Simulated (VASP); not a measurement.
This run computes exact exchange on PBE orbitals with VASP's PBE PAW potentials (set 64) and plane waves.

The input files of a VASP run:

POSCAR:
```
LiH
1
    0.0000000000     2.0400000000     2.0400000000
    2.0400000000     0.0000000000     2.0400000000
    2.0400000000     2.0400000000     0.0000000000
Li H
1 1
Direct
  0.0000000000   0.0000000000   0.0000000000
  0.5000000000   0.5000000000   0.5000000000
```

**INCAR**
```
GGA = PE   ! PBE
ENCUT = 500
LASPH = .True.
NELM = 1   ! most electronic steps
SYSTEM = LiH
AEXX = 1.0
ISYM = 3
LREAL = .False.
ALGO = Eigenval
ISMEAR = 0   ! Gaussian
PRECFOCK = Normal
SIGMA = 0.01   ! width (eV)
PREC = Normal
LWAVE = .False.
ALDAC = 0.0
LCHARG = .False.
EDIFF = 1E-8
AGGAC = 0.0
LHFCALC = .True.
```

**KPOINTS**
```
Automatic mesh
0
Gamma
4 4 4
0 0 0
```

POTCAR, in this order: Li_sv_GW H_GW (PBE.64 set). Program: vasp_std. Read from the step before: WAVECAR.

Task: What will the output report for the number of irreducible k-points (NKPTS), largest plane-wave count, number of space-group operations, FFT grid (NGX, NGY, NGZ)?

Result: 
- number of irreducible k-points (NKPTS) = 8
- largest plane-wave count = 444
- number of space-group operations = 48
- FFT grid (NGX, NGY, NGZ) = 16 × 16 × 16

The compound is LiH in the rock salt structure. The cell was not relaxed at this level. The k-mesh is coarse (spacing up to 0.67 per Å, 2π included), so energies and gaps from this run may not be converged in it. The counts above are fixed by the setup.
